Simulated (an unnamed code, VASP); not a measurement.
## BiSb: VASP beside the unnamed code

Wanted: the spread between two codes on one cell, functional and k mesh. The cell is generated by rule, not measured, and may not be a known phase. The cell is taken from a series of runs on this material, whose earlier steps may have relaxed, scaled, displaced or heated it; both programs get it as it stands.

Method: plane waves, with VASP 6.6.1 beside it; PBEsol, in the unnamed code.

The structure was built from a prototype and need not be the compound's stable phase.

## (1) Starting point

It takes space group P6_3/mmc (No. 194, hexagonal). The conventional cell has a = 4.349 Å, b = 4.349 Å, c = 7.722 Å, α = 90.00°, β = 90.00°, γ = 120.00°. Bi has 6 Sb at 3.17 Å nearest. Sb has 6 Bi at 3.17 Å nearest. Farther neighbours are not listed.

Structure file:

```
Bi Sb
1.0
     4.34944    0.00000    0.00000
    -2.17472    3.76672    0.00000
     0.00000    0.00000    7.72215
Bi Sb
2 2
Direct
  0.00000 0.00000 0.00000
  0.00000 0.00000 0.50000
  0.33333 0.66667 0.25000
  0.66667 0.33333 0.75000
```

## (2) VASP: zone-centre phonons, PBEsol

Second derivatives magnify differences that forces hide, and they need a tight electronic threshold.

Lines of VASP's logs that name or quote its potential files are left out.

Input file INCAR:

```
SYSTEM = BiSb
PREC = Accurate
ENCUT = 500
EDIFF = 1E-08
NELM = 120
ISMEAR = 1
SIGMA = 0.15
LREAL = .FALSE.
ALGO = Normal
GGA = PS
NBANDS = 26
LORBIT = 11
LWAVE = .FALSE.
LCHARG = .FALSE.
ISIF = 2
IBRION = 8
LASPH = .TRUE.
GGA_COMPAT = .FALSE.
KPAR = 2
```

Input file POSCAR:

```
BiSb
1.0
    4.3494389625      0.0000000000      0.0000000000
   -2.1747194812      3.7667246338      0.0000000000
    0.0000000000      0.0000000000      7.7221516649
Bi Sb
2 2
Direct
    0.0000000000      0.0000000000      0.0000000000
    0.0000000000      0.0000000000      0.5000000000
    0.3333333333      0.6666666667      0.2500000000
    0.6666666667      0.3333333333      0.7500000000
```

Input file KPOINTS:

```
Automatic mesh
0
Gamma
10 10 6
0 0 0
```

Potentials, in the order of the species: Bi_d and Sb (PBE family, release 64).

Started as:

```
> mpirun -np 2 vasp_std
```

Numbers of over 12 decimals in the logs are rounded to 6 here.

The log of the run:

```text
[banner, memory and clock lines left out]
running    2 mpi-ranks, on    1 nodes
 distrk:  each k-point on    1 cores,    2 groups
 distr:  one band on    1 cores,    1 groups

 POSCAR found type information on POSCAR BiSb
 POSCAR found :  2 types and       4 ions
|                                                                             |
|               ----> ADVICE to this user running VASP <----                  |
|                                                                             |
|     You enforced a specific xc type in the INCAR file but a different       |
|     [... a line on the potential file left out ...]
|     I HOPE YOU KNOW WHAT YOU ARE DOING!                                     |
|                                                                             |

 LDA part: xc-table for (Slater+PW92), standard interpolation
 POSCAR, INCAR and KPOINTS ok, starting setup
 FFT: planning ... GRIDC
 FFT: planning ... GRID_SOFT
 FFT: planning ... GRID
 WAVECAR not read
 entering main loop
       N       E                     dE             d eps       ncg     rms          rms(c)
DAV:   1     0.366565488301E+03    0.36657E+03   -0.18539E+04  2912   0.151E+03
DAV:   2     0.153766386673E+02   -0.35119E+03   -0.34658E+03  3164   0.397E+02
DAV:   3    -0.163907876555E+02   -0.31767E+02   -0.31281E+02  3672   0.137E+02
DAV:   4    -0.174742514755E+02   -0.10835E+01   -0.10799E+01  3304   0.281E+01
DAV:   5    -0.175230038523E+02   -0.48752E-01   -0.48746E-01  4468   0.564E+00    0.278E+00
DAV:   6    -0.174357932069E+02    0.87211E-01   -0.30157E-01  3586   0.345E+00    0.148E+00
DAV:   7    -0.174329257363E+02    0.28675E-02   -0.37770E-02  3224   0.102E+00    0.808E-01
DAV:   8    -0.174320498263E+02    0.87591E-03   -0.54120E-03  3280   0.445E-01    0.136E-01
DAV:   9    -0.174318511948E+02    0.19863E-03   -0.77328E-04  3164   0.151E-01    0.235E-02
DAV:  10    -0.174318634355E+02   -0.12241E-04   -0.83111E-05  3856   0.661E-02    0.653E-03
DAV:  11    -0.174318615151E+02    0.19204E-05   -0.11376E-05  3480   0.208E-02    0.227E-03
DAV:  12    -0.174318606423E+02    0.87283E-06   -0.95908E-07  3362   0.739E-03    0.115E-03
DAV:  13    -0.174318605910E+02    0.51270E-07   -0.58956E-08  3194   0.152E-03    0.582E-04
DAV:  14    -0.174318606285E+02   -0.37478E-07   -0.72596E-09  1636   0.572E-04    0.820E-05
DAV:  15    -0.174318606442E+02   -0.15688E-07   -0.23697E-09  1580   0.484E-04    0.245E-05
DAV:  16    -0.174318606506E+02   -0.64165E-08   -0.61664E-10  1554   0.255E-04
   1 F= -.17431861E+02 E0= -.17430603E+02  d E =-.377186E-02
 Linear response reoptimize wavefunctions to high precision
DAV:   1    -0.174318606491E+02    0.15179E-08   -0.27495E-10  1564   0.175E-04
DAV:   2    -0.174318606492E+02   -0.75488E-10   -0.13270E-10  1532   0.106E-04
 Linear response DOF=           4
 Linear response progress:
  Degree of freedom:   1/  4
       N       E                     dE             d eps       ncg     rms          rms(c)
RMM:   1    -0.327553334750E+00   -0.32755E+00    0.21372E-01 11763   0.815E+00
RMM:   2    -0.335513445742E+00   -0.79601E-02   -0.19116E-02 14683   0.934E-01    0.339E-02
RMM:   3    -0.335499442514E+00    0.14003E-04   -0.15015E-03 16862   0.271E-01    0.199E-02
RMM:   4    -0.335292239805E+00    0.20720E-03   -0.11420E-04 16686   0.779E-02    0.440E-03
RMM:   5    -0.335302798853E+00   -0.10559E-04   -0.19199E-05 17458   0.263E-02    0.228E-03
RMM:   6    -0.335316762168E+00   -0.13963E-04   -0.62720E-06 17179   0.995E-03    0.600E-04
RMM:   7    -0.335321427491E+00   -0.46653E-05   -0.31908E-06 17567   0.404E-03    0.287E-04
RMM:   8    -0.335319773948E+00    0.16535E-05   -0.82006E-07 17466   0.170E-03    0.548E-05
RMM:   9    -0.335319335238E+00    0.43871E-06   -0.63847E-07 17898   0.644E-04    0.306E-05
RMM:  10    -0.335318925130E+00    0.41011E-06   -0.52918E-07 17620   0.308E-04    0.391E-06
RMM:  11    -0.335318914383E+00    0.10747E-07   -0.20567E-07 18184   0.171E-04    0.457E-06
RMM:  12    -0.335318854898E+00    0.59485E-07   -0.12066E-07 16903   0.109E-04    0.934E-07
RMM:  13    -0.335318831881E+00    0.23017E-07   -0.61226E-08 17788   0.752E-05    0.438E-07
RMM:  14    -0.335318828073E+00    0.38083E-08   -0.43129E-08 13710   0.569E-05    0.199E-07
 first order change of Fermi-energy   0.22559E-04
 force on displaced ion       1 direction 1 :  -1.997   0.000   0.000
 Linear response progress:
  Degree of freedom:   2/  4
       N       E                     dE             d eps       ncg     rms          rms(c)
RMM:   1    -0.351036924416E+00   -0.35104E+00    0.16867E-01  5000   0.785E+00
RMM:   2    -0.357875510089E+00   -0.68386E-02   -0.19529E-02  6268   0.938E-01    0.478E-02
RMM:   3    -0.357930660832E+00   -0.55151E-04   -0.15185E-03  7084   0.267E-01    0.290E-02
RMM:   4    -0.357839848010E+00    0.90813E-04   -0.37178E-05  7090   0.776E-02    0.140E-02
RMM:   5    -0.357823281344E+00    0.16567E-04   -0.26704E-06  6870   0.288E-02    0.224E-03
RMM:   6    -0.357830489512E+00   -0.72082E-05    0.27239E-05  7328   0.107E-02    0.996E-04
RMM:   7    -0.357841061362E+00   -0.10572E-04    0.74302E-06  7167   0.444E-03    0.263E-04
RMM:   8    -0.357840703990E+00    0.35737E-06    0.14238E-05  7355   0.216E-03    0.131E-04
RMM:   9    -0.357841532285E+00   -0.82829E-06    0.30820E-06  7262   0.738E-04    0.315E-05
RMM:  10    -0.357841754682E+00   -0.22240E-06    0.18808E-06  7542   0.359E-04    0.172E-05
RMM:  11    -0.357841962621E+00   -0.20794E-06    0.20222E-06  7429   0.203E-04    0.501E-06
RMM:  12    -0.357842147235E+00   -0.18461E-06    0.12445E-07  7462   0.119E-04    0.458E-06
RMM:  13    -0.357842180486E+00   -0.33251E-07    0.10512E-07  7647   0.744E-05    0.206E-06
RMM:  14    -0.357842216175E+00   -0.35689E-07   -0.73096E-08  6803   0.531E-05    0.801E-07
RMM:  15    -0.357842223948E+00   -0.77732E-08   -0.39190E-08  6272   0.417E-05    0.446E-07
 first order change of Fermi-energy   0.12044E-03
 force on displaced ion       1 direction 3 :   0.000  -0.000  -3.316
 Linear response progress:
  Degree of freedom:   3/  4
       N       E                     dE             d eps       ncg     rms          rms(c)
RMM:   1    -0.271315236587E-01   -0.27132E-01    0.12073E-02 18734   0.879E-01
RMM:   2    -0.252079613692E-01    0.19236E-02   -0.21405E-03 17051   0.232E-01    0.373E-02
RMM:   3    -0.252542520644E-01   -0.46291E-04   -0.20455E-04 20235   0.806E-02    0.197E-02
RMM:   4    -0.252772283998E-01   -0.22976E-04   -0.39538E-05 19926   0.318E-02    0.542E-03
RMM:   5    -0.252898171340E-01   -0.12589E-04   -0.68682E-06 21253   0.133E-02    0.219E-03
RMM:   6    -0.252894956058E-01    0.32153E-06    0.46345E-07 20838   0.249E-03    0.825E-04
RMM:   7    -0.252887986100E-01    0.69700E-06    0.35636E-07 21482   0.838E-04    0.117E-04
RMM:   8    -0.252883808316E-01    0.41778E-06    0.22931E-07 20980   0.328E-04    0.373E-05
RMM:   9    -0.252883567022E-01    0.24129E-07   -0.16517E-08 22457   0.139E-04    0.159E-05
RMM:  10    -0.252883673891E-01   -0.10687E-07   -0.49091E-09 21295   0.497E-05    0.268E-06
RMM:  11    -0.252883740150E-01   -0.66259E-08   -0.12773E-08 22160   0.255E-05    0.748E-07
 first order change of Fermi-energy  -0.34684E-04
 force on displaced ion       3 direction 1 :  -3.495  -0.001   0.000
 Linear response progress:
  Degree of freedom:   4/  4
       N       E                     dE             d eps       ncg     rms          rms(c)
RMM:   1    -0.371272000764E-01   -0.37127E-01    0.27148E-02  8330   0.951E-01
RMM:   2    -0.349292578230E-01    0.21979E-02   -0.29304E-03  6048   0.359E-01    0.454E-02
RMM:   3    -0.349476300688E-01   -0.18372E-04   -0.15361E-04  6248   0.140E-01    0.267E-02
RMM:   4    -0.350157615700E-01   -0.68132E-04   -0.11581E-04  6849   0.491E-02    0.909E-03
RMM:   5    -0.350457909961E-01   -0.30029E-04   -0.21927E-05  6971   0.204E-02    0.336E-03
RMM:   6    -0.350455642742E-01    0.22672E-06   -0.23937E-06  6158   0.709E-03    0.989E-04
RMM:   7    -0.350480559338E-01   -0.24917E-05   -0.55492E-06  7071   0.262E-03    0.260E-04
RMM:   8    -0.350475600089E-01    0.49592E-06   -0.37093E-07  6768   0.764E-04    0.799E-05
RMM:   9    -0.350476263122E-01   -0.66303E-07   -0.36955E-07  7619   0.315E-04    0.353E-05
RMM:  10    -0.350476057513E-01    0.20561E-07   -0.14311E-07  6463   0.115E-04    0.597E-06
RMM:  11    -0.350476095695E-01   -0.38182E-08   -0.17152E-08  7699   0.401E-05    0.259E-06
 first order change of Fermi-energy  -0.85689E-04
 force on displaced ion       3 direction 3 :   0.000  -0.000  -2.608
 Linear response finished
```

From OUTCAR (step 2):

```text
ion  position               nearest neighbor table
   1  0.000  0.000  0.000-   3 3.17   4 3.17   4 3.17   3 3.17   4 3.17   3 3.17   2 3.86   2 3.86

  LATTYP: Found a hexagonal cell.
 ALAT       =     4.3494389625
 C/A-ratio  =     1.7754362646

 Subroutine GETGRP returns: Found 24 space group operations
 (whereof 12 operations were pure point group operations)

The static configuration has the point symmetry D_3d.
 The point group associated with its full space group is D_6h.

 Found     56 irreducible k-points:

   k-points           NKPTS =     56   k-points in BZ     NKDIM =     56   number of bands    NBANDS=     26

   dimension x,y,z NGX =    32 NGY =   32 NGZ =   56
   dimension x,y,z NGXF=    64 NGYF=   64 NGZF=  112

   ENCUT  =  500.0 eV  36.75 Ry    6.06 a.u.   7.93  7.93 14.08*2*pi/ulx,y,z

   NELECT =      40.0000    total number of electrons

 k-points in reciprocal lattice and weights: Automatic mesh
   0.00000000  0.00000000  0.00000000       0.002
   0.10000000 -0.00000000  0.00000000       0.010
   0.20000000 -0.00000000  0.00000000       0.010
   0.30000000 -0.00000000  0.00000000       0.010
   0.40000000 -0.00000000  0.00000000       0.010
   0.50000000 -0.00000000  0.00000000       0.005
   0.10000000  0.10000000  0.00000000       0.010
   0.20000000  0.10000000  0.00000000       0.020
   0.30000000  0.10000000  0.00000000       0.020
[...]
0.40000000  0.20000000  0.50000000       0.010
   0.30000000  0.30000000  0.50000000       0.010

 average (electrostatic) potential at core
       1-103.9227       2-103.9227       3 -85.4696       4 -85.4696

  Total       -0.0120716     -0.0120716     -0.0021219     -0.0000000      0.0000000     -0.0000000
  in kB       -0.1528766     -0.1528766     -0.0268717     -0.0000000      0.0000000     -0.0000000
  external PRESSURE =      -0.1108750 kB  Pullay stress =       0.0000000 kB

  energy-cutoff  :      500.00
  volume of cell :      126.51
      direct lattice vectors                 reciprocal lattice vectors
     4.349438962  0.000000000  0.000000000     0.229914711  0.132741320  0.000000000
    -2.174719481  3.766724634  0.000000000     0.000000000  0.265482640  0.000000000
     0.000000000  0.000000000  7.722151665     0.000000000  0.000000000  0.129497586

 POSITION                                       TOTAL-FORCE (eV/Angst)
 -----------------------------------------------------------------------------------
      0.00000      0.00000      0.00000        -0.000000      0.000000     -0.000000
      0.00000      0.00000      3.86108        -0.000000      0.000000     -0.000000
     -0.00000      2.51115      1.93054         0.000000     -0.000000      0.000000
      2.17472      1.25557      5.79161        -0.000000      0.000000     -0.000000
 -----------------------------------------------------------------------------------
    total drift:                                0.000000     -0.000000      0.000000

 Eigenvectors and eigenvalues of the dynamical matrix
 ----------------------------------------------------

   1 f  =    3.701526 THz    23.257373 2PiTHz  123.469612 cm-1    15.308274 meV
             X         Y         Z           dx          dy          dz
      0.000000  0.000000  0.000000    -0.000000   -0.000000    0.000000
      0.000000  0.000000  3.861076    -0.000000   -0.000000   -0.000000
     -0.000000  2.511150  1.930538    -0.000000   -0.000000    0.707107
      2.174719  1.255575  5.791614     0.000000    0.000000   -0.707107

   2 f  =    3.109206 THz    19.535718 2PiTHz  103.711953 cm-1    12.858638 meV
             X         Y         Z           dx          dy          dz
      0.000000  0.000000  0.000000     0.000000   -0.000000   -0.707107
      0.000000  0.000000  3.861076     0.000000   -0.000000    0.707107
     -0.000000  2.511150  1.930538    -0.000000   -0.000000   -0.000000
      2.174719  1.255575  5.791614    -0.000000    0.000000   -0.000000

   3 f  =    3.064719 THz    19.256196 2PiTHz  102.228015 cm-1    12.674653 meV
             X         Y         Z           dx          dy          dz
      0.000000  0.000000  0.000000     0.000000    0.000000   -0.000000
      0.000000  0.000000  3.861076     0.000000    0.000000    0.000000
     -0.000000  2.511150  1.930538     0.227274    0.669587   -0.000000
      2.174719  1.255575  5.791614    -0.227274   -0.669587   -0.000000

   4 f  =    3.064719 THz    19.256196 2PiTHz  102.228015 cm-1    12.674653 meV
             X         Y         Z           dx          dy          dz
      0.000000  0.000000  0.000000     0.000000   -0.000000   -0.000000
      0.000000  0.000000  3.861076     0.000000   -0.000000    0.000000
     -0.000000  2.511150  1.930538    -0.669587    0.227274   -0.000000
      2.174719  1.255575  5.791614     0.669587   -0.227274   -0.000000

   5 f  =    2.713772 THz    17.051131 2PiTHz   90.521683 cm-1    11.223253 meV
             X         Y         Z           dx          dy          dz
      0.000000  0.000000  0.000000    -0.138306   -0.407479   -0.000000
      0.000000  0.000000  3.861076    -0.138306   -0.407479    0.000000
     -0.000000  2.511150  1.930538     0.180343    0.531327    0.000000
      2.174719  1.255575  5.791614     0.180343    0.531327    0.000000

   6 f  =    2.713772 THz    17.051131 2PiTHz   90.521683 cm-1    11.223253 meV
             X         Y         Z           dx          dy          dz
      0.000000  0.000000  0.000000     0.407479   -0.138306    0.000000
      0.000000  0.000000  3.861076     0.407479   -0.138306   -0.000000
     -0.000000  2.511150  1.930538    -0.531327    0.180343    0.000000
      2.174719  1.255575  5.791614    -0.531327    0.180343    0.000000

   7 f  =    1.393731 THz     8.757073 2PiTHz   46.489876 cm-1     5.764007 meV
             X         Y         Z           dx          dy          dz
      0.000000  0.000000  0.000000     0.227275    0.669586    0.000000
      0.000000  0.000000  3.861076    -0.227275   -0.669586   -0.000000
     -0.000000  2.511150  1.930538    -0.000000    0.000000   -0.000000
      2.174719  1.255575  5.791614    -0.000000    0.000000    0.000000

   8 f  =    1.393731 THz     8.757073 2PiTHz   46.489876 cm-1     5.764007 meV
             X         Y         Z           dx          dy          dz
      0.000000  0.000000  0.000000    -0.669586    0.227275    0.000000
      0.000000  0.000000  3.861076     0.669586   -0.227275    0.000000
     -0.000000  2.511150  1.930538     0.000000   -0.000000    0.000000
      2.174719  1.255575  5.791614     0.000000   -0.000000   -0.000000

   9 f  =    0.008190 THz     0.051457 2PiTHz    0.273176 cm-1     0.033870 meV
             X         Y         Z           dx          dy          dz
      0.000000  0.000000  0.000000     0.000000    0.000000    0.560530
      0.000000  0.000000  3.861076     0.000000    0.000000    0.560530
     -0.000000  2.511150  1.930538     0.000000    0.000000    0.431052
      2.174719  1.255575  5.791614     0.000000    0.000000    0.431052

  10 f/i=    0.006215 THz     0.039050 2PiTHz    0.207309 cm-1     0.025703 meV
             X         Y         Z           dx          dy          dz
      0.000000  0.000000  0.000000     0.500751   -0.253141    0.000000
      0.000000  0.000000  3.861076     0.500751   -0.253141    0.000000
     -0.000000  2.511150  1.930538     0.384030   -0.194136    0.000000
      2.174719  1.255575  5.791614     0.384030   -0.194136    0.000000

  11 f/i=    0.006215 THz     0.039050 2PiTHz    0.207309 cm-1     0.025703 meV
             X         Y         Z           dx          dy          dz
      0.000000  0.000000  0.000000    -0.253141   -0.500751    0.000000
      0.000000  0.000000  3.861076    -0.253141   -0.500751    0.000000
     -0.000000  2.511150  1.930538    -0.194136   -0.384030    0.000000
      2.174719  1.255575  5.791614    -0.194136   -0.384030    0.000000

  12 f/i=    2.267692 THz    14.248330 2PiTHz   75.642070 cm-1     9.378417 meV
             X         Y         Z           dx          dy          dz
      0.000000  0.000000  0.000000    -0.000000   -0.000000    0.431052
      0.000000  0.000000  3.861076    -0.000000   -0.000000    0.431052
     -0.000000  2.511150  1.930538    -0.000000    0.000000   -0.560530
      2.174719  1.255575  5.791614    -0.000000   -0.000000   -0.560530

 ELASTIC MODULI CONTR FROM IONIC RELAXATION (kBar)
 Direction    XX          YY          ZZ          XY          YZ          ZX
 --------------------------------------------------------------------------------
 XX        -105.7584    105.7584      0.0000     -0.0000     -0.0000      0.0000
 YY         105.7584   -105.7584      0.0000     -0.0000      0.0000     -0.0000
 ZZ           0.0000      0.0000     -0.0000      0.0000     -0.0000      0.0000
 XY          -0.0000     -0.0000      0.0000   -105.7584     -0.0000      0.0000
 YZ          -0.0000      0.0000     -0.0000     -0.0000     -0.0000      0.0000
 ZX           0.0000     -0.0000      0.0000      0.0000      0.0000     -0.0000
 --------------------------------------------------------------------------------
```

[end of part 1 of 2]

[Lines on the potential files, build, host, timing and source positions are cut from VASP's logs without a mark.]

[Logs are printed without paths, hosts, clocks, repeated set-up lines and the standing remarks that a program may print on its own settings, such as how far it seeks lower states.]

[Hosts, paths, dates, database ids (printed as entryN), source tags and the programs' standing remarks are cut or masked in the printed files.]

[VASP runs that did not converge can be left out without a line of their own.]
